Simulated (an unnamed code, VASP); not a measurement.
# Cross-check of Al26WN27 (W_Al) between VASP and the unnamed code

Wanted: the spread between two codes on one cell, functional and k mesh. Of the first pair: The structure shown is the start of the unnamed-code relaxation below; VASP solves that cell, so the two are compared at the walk's first step.

Method: plane waves, with VASP 6.6.1 beside it; r2SCAN, in the unnamed code.

### Step 1. The structure

The cell holds 54 atoms: 26 Al, 27 N and 1 W. Its edges and angles: a = 9.269 Å, b = 9.269 Å, c = 9.269 Å, α = 60.0°, β = 60.0°, γ = 60.0°. It derives from AlN (AlN (F-43m)). Nearest the centre at fractional (0.333, 0.667, 0.667): W54 at 0.05 Å, N41 at 1.85 Å, N43 at 1.91 Å, N44 at 1.92 Å, N35 at 1.93 Å, Al23 at 3.06 Å, Al16 at 3.08 Å, Al13 at 3.08 Å. The cell carries charge −1.

Coordinates:

```xyz
54
Lattice="0.0000 6.5542 6.5542 6.5542 0.0000 6.5542 6.5542 6.5542 0.0000" Properties=species:S:1:pos:R:3 pbc="T T T"
Al    0.0448    6.5697    6.5700
Al    8.7085    2.1974    6.5917
Al    4.3944    4.3654    0.0432
Al    2.2214    0.0325    2.1946
Al    4.3859    8.6942    8.7542
Al    6.5604   10.8746    8.7313
Al    4.4093    6.5599   10.9534
Al    6.5360    2.2055    4.4111
Al    8.7758   10.9520   10.9053
Al    6.5441    2.1589    8.6973
Al    2.2287    4.3864    2.2015
Al    4.3682    6.5809    2.2270
Al    2.2297    2.1868    4.3913
Al    4.3361    4.4055    4.3600
Al    6.5877    6.5515    4.3324
Al    4.3766    2.1566    6.5135
Al    6.5163    4.3993    6.5410
Al    6.5641    4.4183   10.9282
Al    8.7028    6.5222   10.9107
Al    4.3323    8.7306    4.4018
Al    8.6923   10.9057    6.5554
Al    4.3436    6.5952    6.5418
Al    6.5522    8.6890    6.5537
Al   10.9116   10.8782    8.7558
Al    6.5173    6.5841    8.7546
Al    8.7188    8.7113    8.7754
N     1.0557    1.0987    1.0590
N     3.2327    3.2888    1.0725
N     5.4305    5.4248    1.1046
N     3.2722    1.1298    3.3098
N     5.4895    3.2956    3.3144
N     7.6175    5.4575    3.3175
N     5.5095    1.0959    5.4472
N     7.6728    3.2949    5.5005
N     9.8776    5.4433    5.4649
N     1.1367    3.2678    3.2559
N     3.2479    5.4968    3.2565
N     5.4989    7.6164    3.2624
N     3.3063    3.2390    5.4758
N     5.4454    5.5090    5.4647
N     7.6639    7.6027    5.4785
N     5.4892    3.3114    7.6226
N     7.6696    5.4415    7.6860
N     9.8603    7.6245    7.6808
N     1.0506    5.4866    5.4738
N     3.3083    7.6405    5.4232
N     5.4209    9.8304    5.4905
N     3.2792    5.4524    7.5975
N     5.5074    7.6340    7.6628
N     7.6232    9.8390    7.6901
N     5.4554    5.4585    9.8808
N     7.6604    7.6381    9.8786
N     9.7882    9.8076    9.8404
W     8.7090    6.5785    6.5223
```

### Step 2. The unnamed code: relaxation, r2SCAN

The unnamed code runs on its PAW soft_1 files.

The two programs are compared at the cell with which this relaxation starts, whose forces are those of its first step.

Input file input.yaml:

```yaml
crystal:
  lattice:
    - [0.0, 6.55418986, 6.55418986]
    - [6.55418986, 0.0, 6.55418986]
    - [6.55418986, 6.55418986, 0.0]
  atoms:
    - { symbol: Al, position: [0.0, 0.0, 0.0] }
    - { symbol: "N", position: [0.08333333, 0.08333333, 0.08333333] }
    - { symbol: Al, position: [0.0, 0.0, 0.33333333] }
    - { symbol: "N", position: [0.08333333, 0.08333333, 0.41666667] }
    - { symbol: Al, position: [0.0, 0.0, 0.66666667] }
    - { symbol: "N", position: [0.08333333, 0.08333333, 0.75] }
    - { symbol: Al, position: [0.0, 0.33333333, 0.0] }
    - { symbol: "N", position: [0.08333333, 0.41666667, 0.08333333] }
    - { symbol: Al, position: [0.0, 0.33333333, 0.33333333] }
    - { symbol: "N", position: [0.08333333, 0.41666667, 0.41666667] }
    - { symbol: Al, position: [0.0, 0.33333333, 0.66666667] }
    - { symbol: "N", position: [0.08333333, 0.41666667, 0.75] }
    - { symbol: Al, position: [0.0, 0.66666667, 0.0] }
    - { symbol: "N", position: [0.08333333, 0.75, 0.08333333] }
    - { symbol: Al, position: [0.0, 0.66666667, 0.33333333] }
    - { symbol: "N", position: [0.08333333, 0.75, 0.41666667] }
    - { symbol: Al, position: [0.0, 0.66666667, 0.66666667] }
    - { symbol: "N", position: [0.08333333, 0.75, 0.75] }
    - { symbol: Al, position: [0.33333333, 0.0, 0.0] }
    - { symbol: "N", position: [0.41666667, 0.08333333, 0.08333333] }
    - { symbol: Al, position: [0.33333333, 0.0, 0.33333333] }
    - { symbol: "N", position: [0.41666667, 0.08333333, 0.41666667] }
    - { symbol: Al, position: [0.33333333, 0.0, 0.66666667] }
    - { symbol: "N", position: [0.41666667, 0.08333333, 0.75] }
    - { symbol: Al, position: [0.33333333, 0.33333333, 0.0] }
    - { symbol: "N", position: [0.41666667, 0.41666667, 0.08333333] }
    - { symbol: Al, position: [0.33333333, 0.33333333, 0.33333333] }
    - { symbol: "N", position: [0.41666667, 0.41666667, 0.41666667] }
    - { symbol: Al, position: [0.33333333, 0.33333333, 0.66666667] }
    - { symbol: "N", position: [0.41666667, 0.41666667, 0.75] }
    - { symbol: Al, position: [0.33333333, 0.66666667, 0.0] }
    - { symbol: "N", position: [0.41666667, 0.75, 0.08333333] }
    - { symbol: Al, position: [0.33333333, 0.66666667, 0.33333333] }
    - { symbol: "N", position: [0.41666667, 0.75, 0.41666667] }
    - { symbol: W, position: [0.33333333, 0.66666667, 0.66666667], spin: 2.0 }
    - { symbol: "N", position: [0.41666667, 0.75, 0.75] }
    - { symbol: Al, position: [0.66666667, 0.0, 0.0] }
    - { symbol: "N", position: [0.75, 0.08333333, 0.08333333] }
    - { symbol: Al, position: [0.66666667, 0.0, 0.33333333] }
    - { symbol: "N", position: [0.75, 0.08333333, 0.41666667] }
    - { symbol: Al, position: [0.66666667, 0.0, 0.66666667] }
    - { symbol: "N", position: [0.75, 0.08333333, 0.75] }
    - { symbol: Al, position: [0.66666667, 0.33333333, 0.0] }
    - { symbol: "N", position: [0.75, 0.41666667, 0.08333333] }
    - { symbol: Al, position: [0.66666667, 0.33333333, 0.33333333] }
    - { symbol: "N", position: [0.75, 0.41666667, 0.41666667] }
    - { symbol: Al, position: [0.66666667, 0.33333333, 0.66666667] }
    - { symbol: "N", position: [0.75, 0.41666667, 0.75] }
    - { symbol: Al, position: [0.66666667, 0.66666667, 0.0] }
    - { symbol: "N", position: [0.75, 0.75, 0.08333333] }
    - { symbol: Al, position: [0.66666667, 0.66666667, 0.33333333] }
    - { symbol: "N", position: [0.75, 0.75, 0.41666667] }
    - { symbol: Al, position: [0.66666667, 0.66666667, 0.66666667] }
    - { symbol: "N", position: [0.75, 0.75, 0.75] }
  host:
    repeats: [3, 3, 3]
    atoms:
      - { symbol: Al, position: [0.0, 0.0, 0.0] }
      - { symbol: "N", position: [0.25, 0.25, 0.25] }
total_charge: -1
basis:
  ecutwfc: 500
  xc_grid: 2
hamiltonian:
  xc: r2scan
  pseudopotentials: { kind: paw, paw: { folder: soft_1 } }
kpoints:
  mp_grid: { grid: [1, 1, 1], shift: [0.25, 0.25, 0.25] }
magnetization:
  spin_polarized: true
  initial_magnetization: 2
  spin_locking: { lock_magnetization: hard }
scf:
  occupations: { method: fixed }
  max_iter: 100
output:
  forces: true
  charged_corrections:
    epsilon: 4.64
    static_epsilon: 8.51
    defect_position: [0.333333, 0.666667, 0.666667]
relax:
  f_tol: 0.02
  max_steps: 80
  random_displacement: { amplitude: 0.05, seed: 93 }
checkpoint:
  write: "../qm1_M2.relax.run"
  compress: false
  write_wavefunctions: true
  write_every: 100000
```

The run is started by

```console
$ dft run input.yaml --threads 4 --pin off --max-ram 7536MiB --backend cpu --events-out ev --progress --plain --runs-dir out
```

Numbers of over 12 decimals in the logs are rounded to 6 here.

What it wrote:

```text
Warning: This run holds its total moment fixed (magnetization.spin_locking.lock_magnetization: hard) and mixes its density by anderson or broyden (scf.mixing.algorithm, typed or taken by auto). Slabs with a fixed moment have converged under broyden above another state at the same moment, at the default mixing steps and at smaller ones, and under scf.lower_state_search: standard, light or off a state that such a mixer [...]
Engine: dft, aarch64-unknown-linux-gnu
Pseudopotentials: kind: paw
Pseudopotential: Al, paw, valence charge 3, recommended cutoff 500 eV (meta_gga), soft_1/Al.paw
Pseudopotential: N, paw, valence charge 5, recommended cutoff 500 eV (meta_gga), soft_1/N.paw
Pseudopotential: W, paw, valence charge 14, recommended cutoff 500 eV (meta_gga), soft_1/W.paw
Functional definition: r2SCAN
  parameter k0 = 0.174
  parameter k1 = 0.065
  parameter a1 = 4.9479
  exchange = r2scan_x(k0 = k0, k1 = k1, a1 = a1)
  correlation = r2scan_c
Crystal: 54 atoms, lattice volume = 563.102 Å³
Basis set: ecut = 500 eV, 14331 PW (Γ), exchange–correlation on 144×144×144 points (8 copies of the dense FFT grid, shifted against one another)
Bands: 169, of which v1, the nominal top of the filled ones, is band 114 counted from 1 (113 counted from 0)
Symmetry: 1 space group operations
k-points: 1
Non-local potential: Al, projectors of the file, l = 0: 2, l = 1: 2, l = 2: 1
Non-local potential: N, projectors of the file, l = 0: 2, l = 1: 2, l = 2: 1
Non-local potential: W, projectors of the file, l = 0: 3, l = 1: 2, l = 2: 2, l = 3: 1
PAW form: soft (Blöchl's): semilocal exchange-correlation on the pseudo side does not see the compensation charge
PAW frozen core: Al, regenerated for the run's functional (the file was generated under x = pbe(κ = 0.804, μ = 0.219515), c = pbe(β = 0.066725))
PAW frozen core: N, regenerated for the run's functional (the file was generated under x = pbe(κ = 0.804, μ = 0.219515), c = pbe(β = 0.066725))
PAW frozen core: W, regenerated for the run's functional (the file was generated under x = pbe(κ = 0.804, μ = 0.219515), c = pbe(β = 0.066725))
PAW one-centre angular grid: Al, 302 points (default); XC on 160 Gauss nodes
PAW one-centre angular grid: N, 302 points (default); XC on 160 Gauss nodes
PAW one-centre angular grid: W, 590 points (default); XC on 160 Gauss nodes
Initial density: superposition of atomic densities (chi_scale 0.1, normalization cell, long waves kept (reshape's long-wave potential 0.05 eV rms))
Starting moments: Σ|m| = 2 μB on 1 of 54 sites
Initial wavefunctions: pseudopotential atomic-orbital guess
Functional: x = r2scan, c = r2scan; τ floored in thin density (d = 2e-4 eV/Å³)
SCF iter   1: F=—  HF=-34928.123675 eV  |F-HF|=—  |Δ(HF+E_count)|=         —  Δρ=6.79e-2 (↑6.79e-2 ↓6.68e-2)  dr2=1.24e2  dr2_τ=3.72e0  dr2_m=6.99e-1  M=2.000 μB ∫|m|=2.101 μB  β_m=1.20  ethr=3.10e-3  ⟨swp⟩=5.0  Hψ=1090  notcnv=0  defer=102
preconditioner: auto → Resta (q_TF=auto, 2.347 Å⁻¹)  ε∞=3.4  [insulator: Δε(μ)=0.354 eV  Ē_g=14.993 eV  n_scr=112 (ndim 8)  ℏωp=23.2 eV  f_vac=0.000  ε∞_Penn≈3.4]
spin=Collinear: Resta preconditioning applied to the charge; magnetization (m = ρ↑ − ρ↓) channel mixes plain (no charge-response kernel on spin).
SCF iter   2: F=—  HF=-34905.211761 eV  |F-HF|=—  |Δ(HF+E_count)|=    2.29e1  Δρ=3.45e-2 (↑3.45e-2 ↓3.38e-2)  dr2=3.21e1  dr2_τ=3.61e-1  dr2_m=5.90e-2  M=2.000 μB ∫|m|=2.274 μB  β_m=1.20  ethr=3.10e-3  ⟨swp⟩=3.0  Hψ=597  notcnv=0  defer=106  κ⁻¹=1.0e0(r=1)
SCF iter   3: F=—  HF=-34901.972005 eV  |F-HF|=—  |Δ(HF+E_count)|=    3.24e0  Δρ=1.86e-2 (↑1.85e-2 ↓1.86e-2)  dr2=5.72e0  dr2_τ=7.28e-2  dr2_m=3.12e-2  M=2.000 μB ∫|m|=2.610 μB  β_m=1.20  ethr=3.10e-3  ⟨swp⟩=2.5  Hψ=580  notcnv=0  defer=101  κ⁻¹=1.3e-1(r=2)
SCF iter   4: F=—  HF=-34902.582509 eV  |F-HF|=—  |Δ(HF+E_count)|=   6.11e-1  Δρ=1.26e-2 (↑1.26e-2 ↓1.24e-2)  dr2=1.82e0  dr2_τ=2.59e-2  dr2_m=8.70e-3  M=2.000 μB ∫|m|=2.833 μB  β_m=1.20  ethr=2.51e-3  ⟨swp⟩=3.0  Hψ=495  notcnv=0  defer=105  κ⁻¹=8.0e-3(r=3)
SCF iter   5: F=—  HF=-34902.894940 eV  |F-HF|=—  |Δ(HF+E_count)|=   3.12e-1  Δρ=4.83e-3 (↑3.92e-3 ↓4.83e-3)  dr2=3.81e-1  dr2_τ=5.74e-3  dr2_m=8.09e-3  M=2.000 μB ∫|m|=3.253 μB  β_m=1.20  ethr=7.96e-4  ⟨swp⟩=2.5  Hψ=471  notcnv=0  defer=105  κ⁻¹=2.2e-3(r=4)
[...]
atom  49  Al     0.00162699     0.00018434     0.00029319
  atom  50  N     -0.00063845     0.00222386     0.00055186
  atom  51  Al     0.00696060     0.00094984    -0.00916718
  atom  52  N      0.00120507     0.00087064     0.00229920
  atom  53  Al     0.00070174    -0.00193596     0.00009268
  atom  54  N     -0.00015789    -0.00131065    -0.00295215
  max |Σ_I F_I| component: 8.45e-3 eV/Å
--- Charged-cell corrections in eV (Makov–Payne, q = -1.000 e, ε = 8.510) ---
  F (periodic)     = -34906.191726  (uncorrected; the corrections below are reported, never added to it)
  E_corr1          = +0.295917  (monopole, q²α_M/2εL)
  F Makov-Payne    = -34905.895809  (F + E_corr1; no measured alignment; for a localised charge, not one spread in a band: unchecked)
  no potential alignment in this run, which stands beside a crystal: run the host's input off dft write-host-input, and read the two finished runs by dft place-levels (neither reads a slab, a wire or a sheet, whose cell leaves a vacuum)
--- Band table (eV) ---
  k-point 0 ↑: bands = [... 110 lower, 7.0073, 7.0349, 9.8564, 10.1369, 10.2316, 11.4796, 11.7935, 12.2771, ... 51 higher]
  k-point 0 ↓: bands = [... 110 lower, 7.0485, 7.0580, 10.5241, 11.5775, 11.7423, 12.0579, 12.1689, 12.3347, ... 51 higher]
--- Relaxed structure (9 steps of the walk, 8 accepted, 0 SCFs on fresh bases) ---
  F+E_penalty+E_count = -34906.19172618 eV   max|allowed force component| = 1.363e-2 eV/Å
  atoms:
    - { symbol: Al, position: [-0.000808296, 0.00103149, -0.000536392] }
    - { symbol: N, position: [0.083573, 0.084642, 0.082320] }
    - { symbol: Al, position: [-0.000856609, 0.00114221, 0.332698] }
    - { symbol: N, position: [0.081288, 0.087456, 0.414494] }
    - { symbol: Al, position: [-0.00082221, 0.00108777, 0.664424] }
    - { symbol: N, position: [0.083681, 0.084627, 0.749068] }
    - { symbol: Al, position: [-0.000695014, 0.334604, -0.0004032] }
    - { symbol: N, position: [0.080873, 0.416495, 0.084581] }
    - { symbol: Al, position: [-0.00168025, 0.335595, 0.331408] }
    - { symbol: N, position: [0.083019, 0.418288, 0.415778] }
    - { symbol: Al, position: [0.00132695, 0.333400, 0.666447] }
    - { symbol: N, position: [0.083892, 0.417793, 0.749177] }
    - { symbol: Al, position: [0.0092488, 0.667003, -0.0090779] }
    - { symbol: N, position: [0.080754, 0.753375, 0.084378] }
    - { symbol: Al, position: [-0.00158037, 0.669307, 0.331276] }
    - { symbol: N, position: [0.081431, 0.751412, 0.414882] }
    - { symbol: Al, position: [-0.00107919, 0.669512, 0.664739] }
    - { symbol: N, position: [0.071082, 0.758772, 0.745945] }
    - { symbol: Al, position: [0.334001, -0.000120411, 0.000268583] }
    - { symbol: N, position: [0.416974, 0.085170, 0.083057] }
    - { symbol: Al, position: [0.329282, 0.00572921, 0.330050] }
    - { symbol: N, position: [0.415425, 0.084343, 0.417266] }
    - { symbol: Al, position: [0.331597, 0.00616393, 0.666910] }
    - { symbol: N, position: [0.417858, 0.083181, 0.750100] }
    - { symbol: Al, position: [0.328612, 0.336405, 0.003116] }
    - { symbol: N, position: [0.418539, 0.415572, 0.085300] }
    - { symbol: Al, position: [0.333014, 0.334187, 0.333436] }
    - { symbol: N, position: [0.415515, 0.418477, 0.417602] }
    - { symbol: Al, position: [0.331744, 0.329170, 0.667325] }
    - { symbol: N, position: [0.423940, 0.388945, 0.759711] }
    - { symbol: Al, position: [0.328592, 0.666573, 0.00256912] }
    - { symbol: N, position: [0.416592, 0.749701, 0.083073] }
    - { symbol: Al, position: [0.329160, 0.669673, 0.330147] }
    - { symbol: N, position: [0.410961, 0.761170, 0.402155] }
    - { symbol: W, position: [0.369354, 0.647572, 0.669018] }
    - { symbol: N, position: [0.423085, 0.762808, 0.758708] }
    - { symbol: Al, position: [0.667714, -0.00079046, -0.000621672] }
    - { symbol: N, position: [0.749846, 0.084372, 0.083486] }
    - { symbol: Al, position: [0.666673, 0.000787275, 0.332504] }
    - { symbol: N, position: [0.748960, 0.084837, 0.416471] }
    - { symbol: Al, position: [0.668256, -0.000828741, 0.666999] }
    - { symbol: N, position: [0.750557, 0.085747, 0.748892] }
    - { symbol: Al, position: [0.667898, 0.332933, 0.000582934] }
    - { symbol: N, position: [0.749754, 0.417521, 0.083526] }
    - { symbol: Al, position: [0.666758, 0.334355, 0.332661] }
    - { symbol: N, position: [0.751937, 0.416060, 0.413655] }
    - { symbol: Al, position: [0.669807, 0.337708, 0.663266] }
    - { symbol: N, position: [0.755576, 0.412897, 0.753288] }
    - { symbol: Al, position: [0.667572, 0.667871, -0.000821462] }
    - { symbol: N, position: [0.751909, 0.749225, 0.084543] }
    - { symbol: Al, position: [0.662966, 0.666498, 0.338905] }
    - { symbol: N, position: [0.752136, 0.753741, 0.413375] }
    - { symbol: Al, position: [0.669035, 0.663702, 0.663074] }
    - { symbol: N, position: [0.750262, 0.749248, 0.748964] }
```

Elapsed: 3.1 min, on 4 threads of Arm Neoverse V1, shared host; peak memory 1.9 GiB.

(Part 1 of 2 ends here.)

[Lines on the potential files, build, host, timing and source positions are cut from VASP's logs without a mark.]

[Logs are printed without paths, hosts, clocks, repeated set-up lines and the standing remarks that a program may print on its own settings, such as how far it seeks lower states.]

[Hosts, paths, dates, database ids (printed as entryN), source tags and the programs' standing remarks are cut or masked in the printed files.]

[VASP runs that did not converge can be left out without a line of their own.]
